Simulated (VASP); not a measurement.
These are exact exchange on PBE orbitals, VASP's PBE PAW potentials (set 64) (plane waves; VASP) values and carry that method's errors.

VASP input:

File POSCAR:
```
SiC
1
    0.0000000000     2.1202440000     2.1202440000
    2.1202440000     0.0000000000     2.1202440000
    2.1202440000     2.1202440000     0.0000000000
Si C
1 1
Direct
  0.0000000000   0.0000000000   0.0000000000
  0.2500000000   0.2500000000   0.2500000000
```

INCAR:
```
SYSTEM = SiC
PREC = Normal; ENCUT = 500; LREAL = .FALSE.
LASPH = .TRUE.; ISYM = 3
EDIFF = 1E-8; NELM = 1; ALGO = Eigenval
ISMEAR = 0; SIGMA = 0.01
GGA = PE; AGGAC = 0.0; ALDAC = 0.0
LHFCALC = .TRUE.; AEXX = 1.0; PRECFOCK = Normal
LWAVE = .FALSE.; LCHARG = .FALSE.
```

### KPOINTS
```
Automatic mesh
0
Gamma
4 4 4
0 0 0
```

POTCAR, in this order: Si_GW C_GW_new (PBE.64 set). Program: vasp_std. Read from the step before: WAVECAR.

What VASP printed:

File OUTCAR:
```
 ion  position               nearest neighbor table
   1  0.000  0.000  0.000-   2 1.84   2 1.84   2 1.84   2 1.84
   2  0.250  0.250  0.250-   1 1.84   1 1.84   1 1.84   1 1.84
  LATTYP: Found a face centered cubic cell.
 ALAT       =     4.2404880000
 Subroutine PRICEL returns:
 Original cell was already a primitive cell.
 Subroutine GETGRP returns: Found 24 space group operations
The static configuration has the point symmetry T_d .
The dynamic configuration has the point symmetry T_d .
 Subroutine INISYM returns: Found 24 space group operations
 Subroutine IBZKPT returns following result:
 Found      8 irreducible k-points:

 Following reciprocal coordinates:
            Coordinates               Weight
  0.000000  0.000000  0.000000      1.000000
  0.250000  0.000000  0.000000      8.000000
  0.500000  0.000000  0.000000      4.000000
  0.250000  0.250000  0.000000      6.000000
  0.500000  0.250000  0.000000     24.000000
 -0.250000  0.250000  0.000000     12.000000
  0.500000  0.500000  0.000000      3.000000
 -0.250000  0.500000  0.250000      6.000000
 Subroutine IBZKPT_HF returns following result:
...
```

### OSZICAR
```
       N       E                     dE             d eps       ncg     rms          rms(c)
EIG:   1    -0.250583603302E+02   -0.25058E+02    0.00000E+00     0   0.000E+00
   1 F= -.25058360E+02 E0= -.25058360E+02  d E =-.831297E-22
```

### OUTCAR
```
------------------------ aborting loop because EDIFF is reached ----------------------------------------
  volume of cell :       19.06
      direct lattice vectors                 reciprocal lattice vectors
     0.000000000  2.120244000  2.120244000    -0.235821915  0.235821915  0.235821915
     2.120244000  0.000000000  2.120244000     0.235821915 -0.235821915  0.235821915
     2.120244000  2.120244000  0.000000000     0.235821915  0.235821915 -0.235821915
  FREE ENERGIE OF THE ION-ELECTRON SYSTEM (eV)
  ---------------------------------------------------
  free  energy   TOTEN  =       -25.0583603302 eV

  energy  without entropy=      -25.0583603302  energy(sigma->0) =      -25.05836033

  exchange ACFDT corr.  =         0.00000000  see jH, gK, PRB 81, 115126
```
(Selected blocks of OUTCAR.)

The total energy is the Hartree–Fock energy evaluated on PBE orbitals; it contains no correlation energy.

The compound is SiC in the zinc blende structure. This cell is one point of a volume scan, at 0.92 of the reference volume. The k-mesh is coarse (spacing up to 0.64 per Å, 2π included), so the numbers may not be converged in it.
